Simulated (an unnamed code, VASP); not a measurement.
# TiS2 in two plane-wave programs

Aim: how closely do two programs agree when they are given the same cell, functional and k mesh? The cell is taken from a series of runs on this material, whose earlier steps may have relaxed, scaled, displaced or heated it; both programs get it as it stands.

Main program and level: unnamed code; plane waves, with VASP 6.6.1 beside it; LDA.

### Step 1. The starting structure

The cell holds 3 atoms: 1 Ti and 2 S. Cell: a = 3.220 Å, b = 3.295 Å, c = 29.504 Å, α = 90.0°, β = 90.0°, γ = 119.3°. Vacuum lies along c.

### Step 2. The unnamed code: zone-centre phonons, LDA, pair 1

The unnamed code runs on its PAW soft_1 files.

Second derivatives magnify differences that forces hide, and they need a tight electronic threshold.

File input.yaml:

```yaml
crystal:
  lattice:
    - [3.2204966814, 0.0, 0.0]
    - [-1.6102483407, 2.8752906586, 0.0]
    - [0.0, 0.0, 29.504]
  atoms:
    - { symbol: Ti, position: [0.0, 0.0, 0.3389370933] }
    - { symbol: S, position: [0.3309948373, 0.6619896746, 0.3876856763] }
    - { symbol: S, position: [0.6690051627, 0.3380103254, 0.2901885103] }
  periodic: [true, true, false]
kpoints:
  mp_grid: { grid: [15, 15, 1] }
hamiltonian:
  xc: lda
  pseudopotentials: { kind: paw, paw: { folder: soft_1 }, xc_functional: pbe }
scf:
  occupations: { method: methfessel_paxton, width: 0.2 }
output:
  eigenvalues: true
phonons:
  method: dfpt
```

Started as:

```console
$ dft run input.yaml --threads 4 --pin off --max-ram 16384MiB --backend cpu --events-out ev --progress --plain --runs-dir out
```

Numbers of over 12 decimals in the logs are rounded to 6 here.

Output:

```text
Warning: crystal.symmetry: narrowed to the stabiliser of the run's FFT grids — unitary ops 4 → 2. A phonons.method: dfpt run fills in the rows of the dynamical matrix that it does not solve by its symmetry operations, which is exact only for operations that map its FFT grids onto themselves: filled in by any other, the frequencies could depend on the order in which like atoms are typed, or, by more than the grids' own error, on where the crystal sits among the grids' points. Excluded: 2 operations. The run can therefore solve more perturbations, solve them on more k-points, or both, and cost more. [rest of the remark cut]
Engine: dft, aarch64-unknown-linux-gnu
Pseudopotentials: kind: paw
Pseudopotential: Ti, paw, valence charge 12, recommended cutoff 420 eV (normal), soft_1/Ti.paw
Pseudopotential: S, paw, valence charge 6, recommended cutoff 420 eV (normal), soft_1/S.paw
Functional definition: SPW92
  exchange = slater_x
  correlation = pw_c
Crystal: 3 atoms, lattice volume = 273.203 Å³
Basis set: ecut = 420 eV, 5415 PW (Γ), exchange–correlation on 48×48×400 points (8 copies of the dense FFT grid, shifted against one another)
Bands: 16, of which v1, the nominal top of the filled ones, is band 12 counted from 1 (11 counted from 0)
Symmetry: 4 space group operations
k-points: 64 of 225 (irreducible under 2 space group operations, time reversal used)
Non-local potential: Ti, projectors of the file, l = 0: 3, l = 1: 2, l = 2: 3, l = 3: 1
Non-local potential: S, projectors of the file, l = 0: 2, l = 1: 2, l = 2: 1
PAW form: soft (Blöchl's): semilocal exchange-correlation on the pseudo side does not see the compensation charge
PAW frozen core: Ti, regenerated for the run's functional, and the local potential with it (the file was generated under x = pbe(κ = 0.804, μ = 0.219515), c = pbe(β = 0.066725))
PAW frozen core: S, regenerated for the run's functional, and the local potential with it (the file was generated under x = pbe(κ = 0.804, μ = 0.219515), c = pbe(β = 0.066725))
PAW one-centre angular grid: Ti, 590 points (default); XC on 64 Gauss nodes
PAW one-centre angular grid: S, 110 points (default); XC on 64 Gauss nodes
Initial density: superposition of atomic densities (neutral atoms: chi_scale 0, normalization atom)
Initial wavefunctions: pseudopotential atomic-orbital guess
Functional: x = slater, c = lda
SCF iter   1: F=—  HF=-4194.207102 eV  |F-HF|=—  |Δ(HF+E_count)|=         —  Δρ=2.88e-2  dr2=2.97e0  ethr=3.10e-3  ⟨swp⟩=16.3  Hψ=10779  notcnv=0
preconditioner: auto → LDOS  [metal: Δε(μ)=0.108 eV  Ē_g=7.895 eV  σ=0.200 eV  W_gap=0.44  n_scr=16 (ndim 8)  ℏωp=9.0 eV  f_vac=0.761  D(μ)=0.17/eV (n_scr^D=2)  β→1.0]
SCF iter   2: F=—  HF=-4196.035865 eV  |F-HF|=—  |Δ(HF+E_count)|=    1.83e0  S|Δr|=    0.00e0  Δρ=6.94e-2  dr2=1.71e1  ethr=3.10e-3  ⟨swp⟩=5.3  Hψ=3793  notcnv=0  recentre
SCF iter   3: F=—  HF=-4193.372587 eV  |F-HF|=—  |Δ(HF+E_count)|=    2.66e0  S|Δr|=    0.00e0  Δρ=1.08e-2  dr2=4.02e-1  ethr=3.10e-3  ⟨swp⟩=5.1  Hψ=3608  notcnv=0
SCF iter   4: F=—  HF=-4193.292940 eV  |F-HF|=—  |Δ(HF+E_count)|=   7.96e-2  S|Δr|=    0.00e0  Δρ=3.07e-3  dr2=2.79e-2  ethr=1.68e-3  ⟨swp⟩=2.3  Hψ=1947  notcnv=0
SCF iter   5: F=—  HF=-4193.290372 eV  |F-HF|=—  |Δ(HF+E_count)|=   2.57e-3  S|Δr|=    0.00e0  Δρ=7.36e-4  dr2=1.14e-3  ethr=1.16e-4  ⟨swp⟩=3.0  Hψ=2140  notcnv=0
SCF iter   6: F=—  HF=-4193.290011 eV  |F-HF|=—  |Δ(HF+E_count)|=   3.62e-4  S|Δr|=    0.00e0  Δρ=1.37e-4  dr2=2.78e-5  ethr=4.74e-6  ⟨swp⟩=3.8  Hψ=2423  notcnv=0
SCF iter   7: F=—  HF=-4193.290011 eV  |F-HF|=—  |Δ(HF+E_count)|=   4.77e-8  S|Δr|=    0.00e0  Δρ=3.96e-5  dr2=4.71e-6  ethr=1.16e-7  ⟨swp⟩=3.1  Hψ=2125  notcnv=0
SCF iter   8: F=—  HF=-4193.290013 eV  |F-HF|=—  |Δ(HF+E_count)|=   1.78e-6  S|Δr|=    0.00e0  Δρ=6.92e-6  dr2=2.11e-7  ethr=1.96e-8  ⟨swp⟩=3.5  Hψ=2077  notcnv=0
SCF iter   9: F=—  HF=-4193.289920 eV  |F-HF|=—  |Δ(HF+E_count)|=   9.24e-5  S|Δr|=    0.00e0  Δρ=1.46e-6  dr2=9.22e-9  ethr=8.78e-10  ⟨swp⟩=2.3  Hψ=1850  notcnv=0
SCF iter  10: F=—  HF=-4193.289920 eV  |F-HF|=—  |Δ(HF+E_count)|=   1.30e-8  S|Δr|=    0.00e0  Δρ=3.47e-7  dr2=4.75e-10  ethr=3.84e-11  ⟨swp⟩=3.7  Hψ=2027  notcnv=0
SCF iter  11: F=-4193.289920 eV  HF=-4193.289920 eV  |F-HF|=2.47e-10  |Δ(HF+E_count)|=   2.13e-9  S|Δr|=    0.00e0  Δρ=6.15e-8  dr2=8.63e-12  ethr=1.00e-12  ⟨swp⟩=13.1  Hψ=10247  notcnv=0
SCF 1 converged in 11 iterations: F = -4193.289920 eV  dr2 = 8.63e-12
  greatest PAW one-centre occupation: 0.998 electrons in one spin orbital (limit 2), on the Ti atom at site 0 (counted from 0), in its partial waves of l = 0
DFPT response loops at Γ: preconditioner auto → none (partly filled bands, converged f_vac=0.770); β = 0.50; Broyden in place of MSR1
SCF converged after 11 iterations
Stability not checked: this state was not tested for a lower state beside it, because cold or Methfessel-Paxton smearing, or corrected tetrahedra, fill the levels in a way that the test cannot read (fill_not_monotonic; see scf.lower_state_search)
Free energy (F): -4193.289920 eV
Harris-Foulkes:  -4193.289920 eV  (|F-HF|=2.47e-10)
Internal energy: -4193.290720 eV  (E = F + TS)
E sigma→0 (E₀):  -4193.290120 eV
Entropy (-TS):   0.000799 eV (0.266 meV/atom)
Fermi energy:    -5.922263 eV
--- Per-component energies (eV) ---
  E_band       = -539.373564
  E_kinetic    = 494.072844
  E_local      = -35393.867553  (includes V_loc(G=0)·N_el)
  E_nonlocal   = 135.311996
  E_hartree    = 17365.691880
  E_xc         = -292.673454
  E_vxc        = -312.387903  (∫ρ·V_xc dr)
  E_paw        = -2146.841942  (= ΣΔE_a)
  E_vpaw       = -193.886345  (= ΣTr[D̂ρ^β])
  E_aug_tail   = -0.000079  (compensation charges beyond the density's cutoff)
  E_ewald      = 15644.383243
  E_core_change = 0.632346  (= ΣΔE_core)
  E_smearing   = 0.000799  (= −TS)
  E_closure    = 0.000000  (closes the sum)
  Σ components = -4193.289920   (vs F -4193.289920, Δ=0.00e0)
--- Band table (eV; the first three rows and the last of 64) ---
  k-point 0: bands = [... 8 lower, -8.3782, -7.5644, -5.6076, -5.3865, -5.3750, -5.2059, -4.8722, -1.8902]
  k-point 1: bands = [... 8 lower, -8.3564, -7.3743, -6.2520, -5.7803, -5.2050, -4.8105, -4.6761, -2.1294]
  k-point 2: bands = [... 8 lower, -8.3019, -7.2347, -7.0741, -6.2147, -5.2659, -4.4127, -4.3534, -2.5585]
  k-point 63: bands = [... 8 lower, -8.9084, -8.8023, -8.5797, -7.6711, -4.8431, -4.3155, -3.5747, -2.8791]
--- Phonons (Γ-DFPT): 9 representative perturbations + reference, on 64 of 225 k-points (Σ response iterations 48) ---
  ASR residual: 3.943e-5 → 0.000e0 eV/Å²; symmetrization residual: 1.197e-5 eV/Å²
  The last average, over the group as it would stand without the narrowing to the FFT grids, took up to 2.791e-6 eV/Å² of the zone centre's force constants
  ASR residual per site (eV/Å²): 2.51e-5 3.94e-5 3.45e-5
  Γ frequencies (cm⁻¹): 0.00 0.00 0.00 161.65 177.32 244.16 245.88 337.64 400.76
  non-analytic LO–TO correction: not included (Born effective charges unavailable; polar crystals: no LO–TO splitting at Γ)
```

Elapsed: 95 s, on 4 threads of Arm Neoverse V1, shared host; peak memory 1.2 GiB.

(Part 1 of 3 ends here.)

[Lines on the potential files, build, host, timing and source positions are cut from VASP's logs without a mark.]

[Logs are printed without paths, hosts, clocks, repeated set-up lines and the standing remarks that a program may print on its own settings, such as how far it seeks lower states.]

[Hosts, paths, dates, database ids (printed as entryN), source tags and the programs' standing remarks are cut or masked in the printed files.]

[VASP runs that did not converge can be left out without a line of their own.]
